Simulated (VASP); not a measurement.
Here is the system:

```xyz
3
Lattice="0.0000 3.0015 3.0015 3.0015 0.0000 3.0015 3.0015 3.0015 0.0000" Properties=species:S:1:pos:R:3 pbc="T T T"
Li     1.5007     1.5007     1.5007
Li     4.5022     4.5022     4.5022
Se     3.0015     0.0000     3.0015
```

Calculation: PBE GGA, VASP's PBE PAW potentials (set 64) (plane waves; VASP). Numerical set-up: 600 eV cut-off, 8×8×8 Γ-centred mesh, Gaussian smearing of 0.050 eV, potentials Li_sv Se.

Each row applies one change to this cell, which was relaxed at other settings and keeps the small stress of the first row; at a fixed cut-off the stress holds a Pulay part, so it need not integrate to ΔE exactly. Stress is in GPa, positive when the cell is compressed; gaps are those on the k-mesh, and 0.00 means metallic.

| change | ΔE (meV/atom) | σxx | σyy | σzz | largest shear component, with its sign (GPa) | largest force (eV/Å) | gap (eV) |
|---|---|---|---|---|---|---|---|
| none | 0.0 | 0.00 | 0.00 | 0.00 | 0.00 | 0.000 | 2.97 |
| atom 1 (Li) moved by -0.050 Å along x | 0.9 | 0.02 | 0.01 | 0.01 | 0.17 | 0.114 | 2.94 |
| isotropic strain of -2.0 % | ___ | ___ | ___ | ___ | ___ | ___ | ___ |
| isotropic strain of -3.0 % | ___ | ___ | ___ | ___ | ___ | ___ | ___ |
| isotropic strain of +4.0 % | 23.2 | -3.19 | -3.19 | -3.19 | 0.00 | 0.000 | 2.93 |
| uniaxial strain of +0.5 % along x | 0.0 | -0.34 | -0.09 | -0.09 | 0.00 | 0.000 | 2.97 |
| shear strain γ_xy = +0.5 % | 0.0 | 0.00 | 0.00 | 0.00 | -0.15 | 0.006 | 2.97 |
| shear strain γ_yz = +3.0 % | 1.5 | 0.03 | 0.04 | 0.04 | -0.91 | 0.034 | 2.93 |
| atom 2 (Li) moved by -0.025 Å along z | 0.2 | 0.00 | 0.00 | 0.00 | -0.08 | 0.057 | 2.95 |

Question: Fill in the missing entries.

Answer: 
- isotropic strain of -3.0 %, ΔE (meV/atom): 18.0
- isotropic strain of -3.0 %, σxx: 3.70
- isotropic strain of -3.0 %, σyy: 3.70
- isotropic strain of -3.0 %, σzz: 3.70
- isotropic strain of -3.0 %, largest shear component, with its sign (GPa): 0.00
- isotropic strain of -3.0 %, largest force (eV/Å): 0.000
- isotropic strain of -3.0 %, gap (eV): 2.89
- isotropic strain of -2.0 %, ΔE (meV/atom): 8.0
- isotropic strain of -2.0 %, σxx: 2.31
- isotropic strain of -2.0 %, σyy: 2.31
- isotropic strain of -2.0 %, σzz: 2.31
- isotropic strain of -2.0 %, largest shear component, with its sign (GPa): 0.00
- isotropic strain of -2.0 %, largest force (eV/Å): 0.000
- isotropic strain of -2.0 %, gap (eV): 2.92

Failed runs are left out, and for metals the shear rows, which the mesh's noise covers.

The compound is Li2Se in the antifluorite structure.
